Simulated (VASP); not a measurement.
# BaMgH4 (P6/mmm) in VASP: a series of runs, part 3 of 3

VASP 6.6.1. The steps go on from the part before.

## (5) Single point, PBEsol

This run uses another cell than the first one, of 25.49 Å³/atom, 1.851 times its volume.

INCAR reads:

```
PREC     = Accurate       # precision mode
ENCUT    = 520            # plane-wave cutoff, eV
EDIFF    = 1E-7           # SCF threshold, eV
ISMEAR   = 0              # smearing method
SIGMA    = 0.1            # smearing width, eV
LREAL    = False          # projectors in reciprocal space
LASPH    = True           # aspherical terms in the spheres
NELM     = 60             # most SCF steps
ALGO     = Normal         # electronic algorithm
ISIF     = 2              # what is computed and relaxed
LWAVE    = False          # write WAVECAR
LCHARG   = False          # write CHGCAR
GGA      = PS             # functional
NBANDS   = 28             # bands
```

KPOINTS reads:

```
Automatic mesh
0
Gamma
  12 12 4
```

POSCAR reads:

```
BaMgH4
1.0
    5.2278146500      0.0000000000      0.0000000000
   -2.6139073250      4.5274202932      0.0000000000
    0.0000000000      0.0000000000     12.9229851051
Ba Mg H
2 2 8
Direct
    0.0000000000      0.0000000000      0.0000000000
    0.0000000000      0.0000000000      0.5000000000
    0.3333333333      0.6666666667      0.5000000000
    0.6666666667      0.3333333333      0.5000000000
    0.3333333333      0.6666666667      0.0000000000
    0.6666666667      0.3333333333      0.0000000000
    0.5000000000      0.0000000000      0.4083026369
    0.5000000000      0.5000000000      0.4083026369
    0.0000000000      0.5000000000      0.4083026369
    0.0000000000      0.5000000000      0.5916973631
    0.5000000000      0.5000000000      0.5916973631
    0.5000000000      0.0000000000      0.5916973631
```

Potentials or basis: VASP PAW PBE potentials, release 64 (Ba_sv, Mg, H).

Command:

```
> cat potpaw_PBE.64/Ba_sv/POTCAR potpaw_PBE.64/Mg/POTCAR potpaw_PBE.64/H/POTCAR > POTCAR
> mpirun -np 1 vasp_std > vasp.out
```

OUTCAR:

```text
PREC = Accurate
   ENCUT = 520
   EDIFF = 1E-7
   ISMEAR = 0
   LREAL = False
   LASPH = True
   NELM = 60
   ISIF = 2
   GGA = PS

 ion  position               nearest neighbor table
   1  0.000  0.000  0.000-
   2  0.000  0.000  0.500-   3 3.02   4 3.02   4 3.02   3 3.02   4 3.02   3 3.02
   3  0.333  0.667  0.500-   9 1.92  10 1.92   7 1.92  12 1.92  11 1.92   8 1.92   2 3.02   4 3.02
                             4 3.02   2 3.02   2 3.02   4 3.02
   4  0.667  0.333  0.500-   9 1.92  10 1.92   7 1.92  12 1.92  11 1.92   8 1.92   3 3.02   2 3.02
                             3 3.02   2 3.02   2 3.02   3 3.02
   5  0.333  0.667  0.000-
   6  0.667  0.333  0.000-
   7  0.500  0.000  0.408-   3 1.92   4 1.92
   8  0.500  0.500  0.408-   3 1.92   4 1.92
   9  0.000  0.500  0.408-   3 1.92   4 1.92
  10  0.000  0.500  0.592-   3 1.92   4 1.92
  11  0.500  0.500  0.592-   3 1.92   4 1.92
  12  0.500  0.000  0.592-   3 1.92   4 1.92

  LATTYP: Found a hexagonal cell.
 ALAT       =     5.2278146500
 C/A-ratio  =     2.4719669633

  Lattice vectors:

 A1 = (   5.2278146500,   0.0000000000,   0.0000000000)
 A2 = (  -2.6139073250,   4.5274202932,   0.0000000000)
 A3 = (   0.0000000000,   0.0000000000,  12.9229851051)

Analysis of symmetry for initial positions (statically):
=====================================================================
 Subroutine PRICEL returns:
 Original cell was already a primitive cell.

 Routine SETGRP: Setting up the symmetry group for a
 hexagonal supercell.

 Subroutine GETGRP returns: Found 24 space group operations
 (whereof 24 operations were pure point group operations)
 out of a pool of 24 trial point group operations.

The static configuration has the point symmetry D_6h.

Analysis of symmetry for dynamics (positions and initial velocities):
=====================================================================
 Subroutine PRICEL returns:
 Original cell was already a primitive cell.

 Routine SETGRP: Setting up the symmetry group for a
 hexagonal supercell.

 Subroutine GETGRP returns: Found 24 space group operations
 (whereof 24 operations were pure point group operations)
 out of a pool of 24 trial point group operations.

The dynamic configuration has the point symmetry D_6h.

 Subroutine INISYM returns: Found 24 space group operations
 (whereof 24 operations are pure point group operations),
 and found     1 'primitive' translations

----------------------------------------------------------------------------------------

                                     Primitive cell

  volume of cell :     305.8679

  direct lattice vectors                    reciprocal lattice vectors
     5.227814650  0.000000000  0.000000000     0.191284517  0.110438167  0.000000000
    -2.613907325  4.527420293  0.000000000     0.000000000  0.220876335  0.000000000
     0.000000000  0.000000000 12.922985105     0.000000000  0.000000000  0.077381502

  length of vectors
[... 82 lines left out ...]
  0.333333 -0.000000  0.250000     12.000000
 [... further k-points ...]
   k-points           NKPTS =     57   k-points in BZ     NKDIM =     57   number of bands    NBANDS=     28
   number of dos      NEDOS =    301   number of ions     NIONS =     12
   total plane-waves  NPLWV = 153600
   dimension x,y,z NGX =    40 NGY =   40 NGZ =   96
   dimension x,y,z NGXF=    80 NGYF=   80 NGZF=  192
   ions per type =               2   2   8
   NGX,Y,Z   is equivalent  to a cutoff of  12.72, 12.72, 12.35 a.u.
   NGXF,Y,Z  is equivalent  to a cutoff of  25.44, 25.44, 24.70 a.u.
 SYSTEM =  unknown system
   PREC   = accura    normal or accurate (medium, high low for compatibility)
   ISTART =      0    job   : 0-new  1-cont  2-samecut
   ICHARG =      2    charge: 1-file 2-atom 10-const
   ISPIN  =      1    spin polarized calculation?
   LNONCOLLINEAR =      F non collinear calculations
   LSORBIT =      F    spin-orbit coupling
   LASPH  =      T    aspherical Exc in radial PAW
   ENCUT  =  520.0 eV  38.22 Ry    6.18 a.u.   9.72  9.72 24.03*2*pi/ulx,y,z
   NELM   =     60;   NELMIN=  2; NELMDL= -5     # of ELM steps
   EDIFF  = 0.1E-06   stopping-criterion for ELM
   LREAL  =      F    real-space projection
   EDIFFG = 0.1E-05   stopping-criterion for IOM
   NSW    =      0    number of steps for IOM
   IBRION =     -1    ionic relax: 0-MD 1-quasi-New 2-CG
   NFREE  =      0    steps in history (QN), initial steepest desc. (CG)
   ISIF   =      2    stress and relaxation
   ISYM   =      2    0-nonsym 1-usesym 2-fastsym
   POTIM  = 0.5000    time-step for ionic-motion
   TEBEG  =    0.0;   TEEND  =   0.0 temperature during run
   PSTRESS=    0.0 pullay stress
   NELECT =      32.0000    total number of electrons
   NUPDOWN=      -1.0000    fix difference up-down
   EMIN   =  10.00;   EMAX   =-10.00  energy-range for DOS
   EFERMI =   0.00;   METHOD = LEGACY
   ISMEAR =     0;   SIGMA  =   0.10  broadening in eV -4-tet -1-fermi 0-gaus
   EFERMI_NEDOS =   21; number of points for ismear=-14 and -15
   IALGO  =     38    algorithm
   IMIX   =      4    mixing-type and parameters
     AMIX     =   0.40;   BMIX     =  1.00
     AMIX_MAG =   1.60;   BMIX_MAG =  1.00
  volume/ion in A,a.u.               =      25.49       172.01
  Fermi-wavevector in a.u.,A,eV,Ry     =   0.771401  1.457737  8.096277  0.595060
  Thomas-Fermi vector in A             =   1.872811
   LORBIT       =      0    0 simple, 1 ext, 2 COOP (PROOUT), +10 PAW based schemes
   GGA     = PS    functional components
   LHFCALC =     F    Hartree Fock is set to
   AEXX    =    0.0000 exact exchange contribution
   IVDW    =     0    specifies the selected vdW correction
   LEPSILON=     F    determine dielectric tensor
   LRPA    =     F    only Hartree local field effects (RPA)
 non-spin polarized calculation
 Gauss-broadening in eV      SIGMA  =   0.10
  energy-cutoff  :      520.00
  volume of cell :      305.87
 maximum number of plane-waves:      8268
 NGX is ok and might be reduce to    40
   NGX = 19   NGY = 19   NGZ = 49

 number of electron      32.0000003 magnetization

 Free energy of the ion-electron system (eV)
  ---------------------------------------------------
  ext. energy  EPLUGINS =         0.00000000
  ---------------------------------------------------
  free energy    TOTEN  =       -33.18876173 eV

  energy without entropy =      -33.18186444  energy(sigma->0) =      -33.18531309

 E-fermi :  -0.0584     XC(G=0):  -5.7211

 val. band max:       -0.1316154575   @ k =   0.5000  -0.0000   0.5000
 cond. band min:      -0.0154904823   @ k =   0.0833  -0.0000   0.0000
 fundamental gap:      0.1161249753
 Fermi energy:        -0.0584388290

 k-point     1 :       0.0000    0.0000    0.0000
  band No.  band energies     occupation
      1     -29.8433      2.00000
      2     -28.9036      2.00000
      3     -15.2552      2.00000
      4     -15.2552      2.00000
      5     -14.9271      2.00000
      6     -14.2950      2.00000
[... 733 lines left out ...]
     27       3.6742      0.00000
     28       3.9454      0.00000

 [... further k-points ...]

------------------------ aborting loop because EDIFF is reached ----------------------------------------

  FORCE on cell =-STRESS in cart. coord.  units (eV):
  Direction    XX          YY          ZZ          XY          YZ          ZX
  --------------------------------------------------------------------------------------
  -------------------------------------------------------------------------------------
  Total        0.5699807      0.5699807      0.1286754      0.0000000     -0.0000000      0.0000000
  in kB        2.9856361      2.9856361      0.6740190      0.0000000     -0.0000000      0.0000000
  external PRESSURE =       2.2150970 kB  Pullay stress =       0.0000000 kB

 VOLUME and BASIS-vectors are now :
 -----------------------------------------------------------------------------
  energy-cutoff  :      520.00
  volume of cell :      305.87
      direct lattice vectors                 reciprocal lattice vectors
     5.227814650  0.000000000  0.000000000     0.191284517  0.110438167  0.000000000
    -2.613907325  4.527420293  0.000000000     0.000000000  0.220876335  0.000000000
     0.000000000  0.000000000 12.922985105     0.000000000  0.000000000  0.077381502

 POSITION                                       TOTAL-FORCE (eV/Angst)
 -----------------------------------------------------------------------------------
      0.00000      0.00000      0.00000         0.000000     -0.000000      0.000000
      0.00000      0.00000      6.46149         0.000000     -0.000000      0.000000
     -0.00000      3.01828      6.46149        -0.000000      0.000000      0.000000
      2.61391      1.50914      6.46149         0.000000     -0.000000      0.000000
     -0.00000      3.01828      0.00000        -0.000000     -0.000000      0.000000
      2.61391      1.50914      0.00000         0.000000      0.000000      0.000000
      2.61391      0.00000      5.27649         0.000000      0.000000     -0.012627
      1.30695      2.26371      5.27649         0.000000     -0.000000     -0.012627
     -1.30695      2.26371      5.27649         0.000000     -0.000000     -0.012627
     -1.30695      2.26371      7.64650        -0.000000     -0.000000      0.012627
      1.30695      2.26371      7.64650        -0.000000     -0.000000      0.012627
      2.61391      0.00000      7.64650        -0.000000     -0.000000      0.012627
 -----------------------------------------------------------------------------------
    total drift:                                0.000000     -0.000000      0.000000

  FREE ENERGIE OF THE ION-ELECTRON SYSTEM (eV)
  ---------------------------------------------------
  free  energy   TOTEN  =       -33.1887617289 eV

  energy  without entropy=      -33.1818644421  energy(sigma->0) =      -33.18531309
```

It took 8.9 min on 1 thread of Intel Xeon Platinum 8488C (Sapphire Rapids), shared host; peak memory 0.7 GiB.

Results:

| Item | Value |
| --- | --- |
| Free energy | -33.1888 eV |
| Pressure | 0.2 GPa |
| Largest force | 0.013 eV/Å |
| Band gap on the k mesh | zero (band 16 reaches 0.10 eV, above the bottom of band 17 at -0.13 eV) |

Forces in eV/Å, atoms in the order of the input:
```
Ba   0.000  0.000  0.000
Ba   0.000  0.000  0.000
Mg   0.000  0.000  0.000
Mg   0.000  0.000  0.000
H    0.000  0.000  0.000
H    0.000  0.000  0.000
H    0.000  0.000 -0.013
H    0.000  0.000 -0.013
H    0.000  0.000 -0.013
H    0.000  0.000  0.013
H    0.000  0.000  0.013
H    0.000  0.000  0.013
```

Stress tensor (GPa, compression positive):
```
0.30 0.00 0.00
0.00 0.30 0.00
0.00 0.00 0.07
```

Levels at points of the mesh, in eV from the Fermi level:
```csv
k point,band 12,band 13,band 14,band 15,band 16,band 17,band 18,band 19,band 20,band 21
"(0.00, 0.00, 0.00)",-5.08,-2.90,-2.05,-2.05,0.15,0.21,1.16,1.18,1.18,1.92
"(0.50, 0.00, 0.00)",-4.27,-3.49,-2.59,-1.57,-1.38,-0.07,0.51,1.14,1.81,2.44
"(0.00, 0.00, 0.50)",-5.08,-2.89,-2.05,-2.05,0.16,0.21,1.16,1.18,1.18,1.55
"(0.50, 0.00, 0.50)",-4.27,-3.49,-2.59,-1.57,-1.38,-0.07,0.51,1.21,1.75,2.10
```

Caveat: the PAW data sets were made with another functional, which shifts forces and pressure a little; spin-orbit coupling is left out, which moves the levels of the heavy elements.

## (6) Single point, PBEsol

This run uses another cell than the first one, of 25.49 Å³/atom, 1.851 times its volume.

INCAR reads:

```
SYSTEM = BaMgH4
PREC = Accurate
ENCUT = 520
EDIFF = 1E-6
ISMEAR = 0
SIGMA = 0.1
LREAL = .False.
LASPH = .True.
NELM = 80
ALGO = Normal
ISIF = 2
LWAVE = .False.
LCHARG = .True.
GGA = PS
LELF = .True.
LVHAR = .True.
NBANDS = 28
```

KPOINTS reads:

```
Automatic mesh
0
Gamma
  12 12 4
  0 0 0
```

POSCAR is that of step 5.

Potentials or basis: VASP PAW PBE potentials, release 64 (Ba_sv, Mg, H).

Command:

```
> cat potpaw_PBE.64/Ba_sv/POTCAR potpaw_PBE.64/Mg/POTCAR potpaw_PBE.64/H/POTCAR > POTCAR
> mpirun -np 1 vasp_std > vasp.out
```

OUTCAR:

```text
SYSTEM = BaMgH4
   PREC = Accurate
   ENCUT = 520
   EDIFF = 1E-6
   ISMEAR = 0
   LREAL = .False.
   LASPH = .True.
   NELM = 80
   ISIF = 2
   GGA = PS

 ion  position               nearest neighbor table
   1  0.000  0.000  0.000-
   2  0.000  0.000  0.500-   3 3.02   4 3.02   4 3.02   3 3.02   4 3.02   3 3.02
   3  0.333  0.667  0.500-   9 1.92  10 1.92   7 1.92  12 1.92  11 1.92   8 1.92   2 3.02   4 3.02
                             4 3.02   2 3.02   2 3.02   4 3.02
   4  0.667  0.333  0.500-   9 1.92  10 1.92   7 1.92  12 1.92  11 1.92   8 1.92   3 3.02   2 3.02
[... 979 lines left out ...]
 -----------------------------------------------------------------------------
  energy-cutoff  :      520.00
  volume of cell :      305.87
      direct lattice vectors                 reciprocal lattice vectors
     5.227814650  0.000000000  0.000000000     0.191284517  0.110438167  0.000000000
    -2.613907325  4.527420293  0.000000000     0.000000000  0.220876335  0.000000000
     0.000000000  0.000000000 12.922985105     0.000000000  0.000000000  0.077381502

 POSITION                                       TOTAL-FORCE (eV/Angst)
 -----------------------------------------------------------------------------------
      0.00000      0.00000      0.00000         0.000000      0.000000      0.000000
      0.00000      0.00000      6.46149         0.000000      0.000000      0.000000
     -0.00000      3.01828      6.46149        -0.000000     -0.000000     -0.000000
      2.61391      1.50914      6.46149         0.000000      0.000000      0.000000
     -0.00000      3.01828      0.00000         0.000000      0.000000      0.000000
      2.61391      1.50914      0.00000         0.000000      0.000000      0.000000
      2.61391      0.00000      5.27649         0.000000     -0.000000     -0.012582
      1.30695      2.26371      5.27649         0.000000     -0.000000     -0.012582
     -1.30695      2.26371      5.27649         0.000000      0.000000     -0.012582
     -1.30695      2.26371      7.64650         0.000000      0.000000      0.012582
      1.30695      2.26371      7.64650         0.000000      0.000000      0.012582
      2.61391      0.00000      7.64650         0.000000      0.000000      0.012582
 -----------------------------------------------------------------------------------
    total drift:                                0.000000     -0.000000      0.000000

  FREE ENERGIE OF THE ION-ELECTRON SYSTEM (eV)
  ---------------------------------------------------
  free  energy   TOTEN  =       -33.1887613778 eV

  energy  without entropy=      -33.1818625007  energy(sigma->0) =      -33.18531194
```

OSZICAR:

```text
N       E                     dE             d eps       ncg     rms          rms(c)
DAV:   1     0.188449701274E+03    0.18845E+03   -0.11079E+04  3192   0.879E+02
DAV:   2    -0.151626202833E+02   -0.20361E+03   -0.19263E+03  4604   0.169E+02
DAV:   3    -0.364324879747E+02   -0.21270E+02   -0.21154E+02  4272   0.635E+01
DAV:   4    -0.372353353280E+02   -0.80285E+00   -0.80180E+00  5296   0.976E+00
DAV:   5    -0.372419283676E+02   -0.65930E-02   -0.65921E-02  4232   0.994E-01    0.985E+00
DAV:   6    -0.342156512743E+02    0.30263E+01   -0.22562E+00  3824   0.483E+00    0.545E+00
DAV:   7    -0.332580393521E+02    0.95761E+00   -0.30899E+00  4132   0.538E+00    0.224E+00
DAV:   8    -0.331629246293E+02    0.95115E-01   -0.29935E-01  4340   0.166E+00    0.954E-01
DAV:   9    -0.331422971127E+02    0.20628E-01   -0.47108E-02  4396   0.743E-01    0.546E-01
DAV:  10    -0.331672705125E+02   -0.24973E-01   -0.69790E-02  4088   0.906E-01    0.264E-01
DAV:  11    -0.331855256913E+02   -0.18255E-01   -0.15307E-02  3508   0.420E-01    0.725E-02
DAV:  12    -0.331878264174E+02   -0.23007E-02   -0.12141E-03  4244   0.128E-01    0.554E-02
DAV:  13    -0.331886264681E+02   -0.80005E-03   -0.69142E-04  3452   0.110E-01    0.178E-02
DAV:  14    -0.331887556538E+02   -0.12919E-03   -0.12069E-04  3876   0.574E-02    0.111E-02
DAV:  15    -0.331887605890E+02   -0.49352E-05   -0.94389E-06  4252   0.151E-02    0.409E-03
DAV:  16    -0.331887613778E+02   -0.78881E-06   -0.36913E-06  3524   0.757E-03
   1 F= -.33188761E+02 E0= -.33185312E+02  d E =-.689888E-02
```

stdout:

```text
POSCAR found type information on POSCAR BaMgH
 POSCAR found :  3 types and      12 ions
 scaLAPACK will be used
 -----------------------------------------------------------------------------
|                                                                             |
|                                                                             |
|     You enforced a specific xc type in the INCAR file but a different       |
|     I HOPE YOU KNOW WHAT YOU ARE DOING!                                     |
|                                                                             |
 -----------------------------------------------------------------------------

 LDA part: xc-table for (Slater+PW92), standard interpolation
 POSCAR, INCAR and KPOINTS ok, starting setup
 FFT: planning ... GRIDC
 FFT: planning ... GRID_SOFT
 FFT: planning ... GRID
 WAVECAR not read
 entering main loop
```

It took 8.2 min on 1 thread of Intel Xeon Platinum 8488C (Sapphire Rapids), shared host; peak memory 0.7 GiB.

Results:

| Quantity | Value |
| --- | --- |
| Free energy | -33.1888 eV |
| Pressure | 0.2 GPa |
| Largest force | 0.013 eV/Å |
| Band gap on the k mesh | zero (band 16 reaches 0.10 eV, above the bottom of band 17 at -0.13 eV) |

Forces in eV/Å, atoms in the order of the input:
```
Ba   0.000  0.000  0.000
Ba   0.000  0.000  0.000
Mg   0.000  0.000  0.000
Mg   0.000  0.000  0.000
H    0.000  0.000  0.000
H    0.000  0.000  0.000
H    0.000  0.000 -0.013
H    0.000  0.000 -0.013
H    0.000  0.000 -0.013
H    0.000  0.000  0.013
H    0.000  0.000  0.013
H    0.000  0.000  0.013
```

Stress tensor (GPa, compression positive):
```
0.30 0.00 0.00
0.00 0.30 0.00
0.00 0.00 0.07
```

Caveat: the PAW data sets were made with another functional, which shifts forces and pressure a little; spin-orbit coupling is left out, which moves the levels of the heavy elements.

## (7) The runs side by side

| task | cell | k mesh | cutoff (eV) | gap on the mesh (eV) | pressure (GPa) | largest force (eV/Å) |
| --- | --- | --- | --- | --- | --- | --- |
| single point | a = 5.214, b = 5.214, c = 7.018 Å, angles 90.0, 90.0, 120.0°, 12 atoms | 6 × 6 × 4 | 520 | none | -2.1 | 0.98 |
| single point | a = 5.226, b = 5.226, c = 11.895 Å, angles 90.0, 90.0, 120.0°, 12 atoms | 6 × 6 × 4 | 520 | none | 0.3 | 0.04 |
| relaxation of cell and atoms | relaxed from a = 5.214, b = 5.214, c = 7.018 Å, angles 90.0, 90.0, 120.0°, 12 atoms | 6 × 6 × 4 | 600 | none | 0.0 | 0.04 |
| single point | a = 5.228, b = 5.228, c = 12.923 Å, angles 90.0, 90.0, 120.0°, 12 atoms | 12 × 12 × 4 | 520 | none | 0.2 | 0.01 |

Alike in all rows: level PBEsol; potentials or basis VASP PAW PBE potentials, release 64 (Ba_sv, Mg, H); no spin polarisation; smearing gaussian 0.1 eV.

Caveats: the PAW data sets were made with another functional, which shifts forces and pressure a little; spin-orbit coupling is left out, which moves the levels of the heavy elements; the volume moved by over 15 % at a fixed basis, so the end points are rough (some runs).

Absolute energies hang on the potentials; compare differences alone.
